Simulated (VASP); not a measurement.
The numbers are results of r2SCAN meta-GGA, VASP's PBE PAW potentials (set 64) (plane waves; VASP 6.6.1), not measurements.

A VASP calculation is set up with these files.

INCAR:
```
ALGO = Normal
CSHIFT = 0.1
EDIFF = 1E-7
ENCUT = 520
ISMEAR = 0
LASPH = .TRUE.
LCHARG = .FALSE.
LMIXTAU = .TRUE.
LOPTICS = .TRUE.
LPEAD = .TRUE.
LREAL = .FALSE.
LWAVE = .FALSE.
METAGGA = R2SCAN
NBANDS = 30
NEDOS = 1001
NELM = 100
PREC = Accurate
SIGMA = 0.01
SYSTEM = Li2S
```

### POSCAR
```
Li2S
4.0186060
  0.0000000000   0.7071067030   0.7071067030
  0.7071067030   0.0000000000   0.7071067030
  0.7071067030   0.7071067030   0.0000000000
Li S
2 1
Cartesian
  0.3535533515   0.3535533515   0.3535533515
  1.0606600545   1.0606600545   1.0606600545
  0.0000000000   0.0000000000   0.0000000000
```

KPOINTS:
```
Automatic mesh
0
Gamma
9 9 9
0 0 0
```

POTCAR, in this order: Li_sv S (PBE.64 set). Program: vasp_std.

Q: What does the run give for the energy per atom (σ→0)?

A: 
```yaml
energy per atom (σ→0): -5794 meV/atom
```

OSZICAR:
```
...
DAV:  20    -0.173814784375E+02   -0.66450E-05   -0.64666E-06  2382   0.130E-02    0.122E-02
DAV:  21    -0.173814760052E+02    0.24323E-05   -0.80941E-07  2442   0.452E-03    0.382E-03
DAV:  22    -0.173814770963E+02   -0.10911E-05   -0.12885E-07  2592   0.178E-03    0.261E-03
DAV:  23    -0.173814764812E+02    0.61507E-06   -0.56817E-08  2450   0.114E-03    0.160E-03
DAV:  24    -0.173814769685E+02   -0.48731E-06   -0.42428E-08  2358   0.119E-03    0.101E-03
DAV:  25    -0.173814770595E+02   -0.91014E-07   -0.55467E-08  2346   0.121E-03
   1 F= -.17381477E+02 E0= -.17381477E+02  d E =-.932964E-19
 imaginary and real dielectric function
```

The compound is Li2S in the antifluorite structure. It was relaxed first.
